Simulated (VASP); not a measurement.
These are PBE GGA, VASP's PBE PAW potentials (set 64) (plane waves; VASP) values and carry that method's errors.

VASP input:

### INCAR
```
# general
SYSTEM =ZnSiP2
PREC   =Accurate
ENCUT  =300
LREAL  =.FALSE.   # projection in real space or not
LASPH  =.TRUE.   # aspherical one-centre terms

# electronic loop
EDIFF  =1E-6   # SCF stop (eV)
NELM   =100
ALGO   =Normal
LMAXMIX=4   # l cut-off of mixed one-centre charges

# smearing
ISMEAR =0
SIGMA  =0.05   # width (eV)

# functional
GGA    =PE   # PBE

# ions
ISIF   =2   # forces and stress, cell fixed

# output
LWAVE  =.FALSE.
LCHARG =.FALSE.
```

KPOINTS:
```
kpoints
0
gamma
6 6 6
```

File POSCAR:
```
ZnSiP2
10.440
 -0.2586206897   0.2586206897   0.5000000000
  0.2586206897  -0.2586206897   0.5000000000
  0.2586206897   0.2586206897  -0.5000000000
Zn Si P
2 2 4
Direct
  0.0000000000   0.0000000000   0.0000000000
  0.7500000000   0.2500000000   0.5000000000
  0.5000000000   0.5000000000   0.0000000000
  0.2500000000   0.7500000000   0.5000000000
  0.8750000000   0.8560000000   0.4810000000
  0.1440000000   0.6250000000   0.0190000000
  0.3750000000   0.3940000000   0.5190000000
  0.6060000000   0.1250000000   0.9810000000
```

POTCAR, in this order: Zn Si P (PBE.64 set). Program: vasp_std.

What VASP printed:

**OSZICAR**
```
       N       E                     dE             d eps       ncg     rms          rms(c)
DAV:   1     0.237881889511E+03    0.23788E+03   -0.16920E+04  1860   0.114E+03
DAV:   2    -0.174832596140E+02   -0.25537E+03   -0.24911E+03  2064   0.276E+02
DAV:   3    -0.380257812026E+02   -0.20543E+02   -0.20442E+02  2266   0.864E+01
DAV:   4    -0.384889334867E+02   -0.46315E+00   -0.46239E+00  2232   0.137E+01
DAV:   5    -0.385012325398E+02   -0.12299E-01   -0.12297E-01  2383   0.206E+00    0.120E+01
DAV:   6    -0.372261837499E+02    0.12750E+01   -0.37946E+00  2556   0.503E+01    0.816E+00
DAV:   7    -0.371851496783E+02    0.41034E-01   -0.30020E+00  2105   0.983E+00    0.365E+00
DAV:   8    -0.371735548212E+02    0.11595E-01   -0.68968E-02  2625   0.213E+00    0.150E+00
DAV:   9    -0.371707413163E+02    0.28135E-02   -0.32411E-02  2445   0.223E+00    0.203E-01
DAV:  10    -0.371705205246E+02    0.22079E-03   -0.32894E-03  2764   0.894E-01    0.148E-01
DAV:  11    -0.371707806773E+02   -0.26015E-03   -0.89900E-04  2217   0.162E-01    0.561E-02
DAV:  12    -0.371708099583E+02   -0.29281E-04   -0.39757E-05  2435   0.515E-02    0.259E-02
DAV:  13    -0.371708238332E+02   -0.13875E-04   -0.61339E-05  2829   0.726E-02    0.985E-03
DAV:  14    -0.371708227716E+02    0.10616E-05   -0.15693E-05  2428   0.530E-02    0.660E-03
DAV:  15    -0.371708232880E+02   -0.51638E-06   -0.28101E-06  1751   0.916E-03
   1 F= -.37170823E+02 E0= -.37170823E+02  d E =-.123772E-12
```

**OUTCAR**
```
------------------------ aborting loop because EDIFF is reached ----------------------------------------
  FORCE on cell =-STRESS in cart. coord.  units (eV):
  Direction    XX          YY          ZZ          XY          YZ          ZX
  --------------------------------------------------------------------------------------
  Total        1.1844921      1.1844921      1.5027057      0.0000000     -0.0000000      0.0000000
  in kB       12.4676541     12.4676541     15.8170862      0.0000000     -0.0000000      0.0000000
  external PRESSURE =      13.5841315 kB  Pullay stress =       0.0000000 kB
  volume of cell :      152.22
      direct lattice vectors                 reciprocal lattice vectors
    -2.700000000  2.700000000  5.220000000     0.000000000  0.185185185  0.095785441
     2.700000000 -2.700000000  5.220000000     0.185185185  0.000000000  0.095785441
     2.700000000  2.700000000 -5.220000000     0.185185185  0.185185185  0.000000000
 POSITION                                       TOTAL-FORCE (eV/Angst)
 -----------------------------------------------------------------------------------
      0.00000      0.00000      0.00000        -0.000000      0.000000      0.000000
     -0.00000      2.70000      2.61000        -0.000000      0.000000      0.000000
      0.00000      0.00000      5.22000        -0.000000      0.000000     -0.000000
      2.70000     -0.00000      2.61000        -0.000000      0.000000     -0.000000
      1.24740      1.35000      6.52500         0.121402      0.000000     -0.000000
      1.35000     -1.24740      3.91500        -0.000000     -0.121402      0.000000
      1.45260      1.35000      1.30500        -0.121402      0.000000      0.000000
      1.35000      3.94740     -1.30500        -0.000000      0.121402     -0.000000
 -----------------------------------------------------------------------------------
    total drift:                               -0.000044     -0.000044     -0.000051
  FREE ENERGIE OF THE ION-ELECTRON SYSTEM (eV)
  ---------------------------------------------------
  free  energy   TOTEN  =       -37.1708232880 eV

  energy  without entropy=      -37.1708232880  energy(sigma->0) =      -37.17082329
```
(Selected blocks of OUTCAR.)

At this cut-off the stress carries a Pulay error, which pulls relaxed volumes low.

The structure is a typed ZnSiP2 crystal. The cell was not relaxed at this level.
